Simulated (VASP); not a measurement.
Here is the system:

InPd has the cubic space group Pm-3m (No. 221), the CsCl type structure, Pearson symbol cP2. Cell: a = b = c = 3.248 Å, α = β = γ = 90.00°. In on 1b is surrounded by 8 Pd at 2.813 Å and 6 In at 3.248 Å. Pd on 1a sees 8 In at 2.813 Å and 6 Pd at 3.248 Å. (Neighbours: up to the widest gap in distance over summed covalent radii, below 1.35, at either atom.)

Calculation: PBEsol GGA, VASP's PBE PAW potentials (set 64) (plane waves; VASP). Run with 480 eV cut-off, 10×10×10 Γ-centred mesh, first-order Methfessel-Paxton smearing of 0.10 eV, potentials In_d Pd.

Each relaxation starts from this cell, which is not the zero-pressure one: at this level it is already under 0.27 GPa, so the volume changes are smaller than those counted from zero pressure. Other phases were not tried.

### Question
The cell is relaxed at 1 GPa. What happens?

### Answer
The volume per atom goes from 17.13 to 17.04 Å³ (-0.5 %), and the cell becomes a = b = c = 3.242 Å, α = β = γ = 90.00°, space group Pm-3m.

### Question
The cell is relaxed at 5 GPa. What happens?

### Answer
The volume per atom goes from 17.13 to 16.61 Å³ (-3.1 %), and the cell becomes a = b = c = 3.214 Å, α = β = γ = 90.00°, space group Pm-3m.

Failed runs are left out, and for metals the shear rows, which the mesh's noise covers.

The compound is PdIn in the CsCl type structure. The electron count is odd and the run is not spin-polarised, which forces a metal.
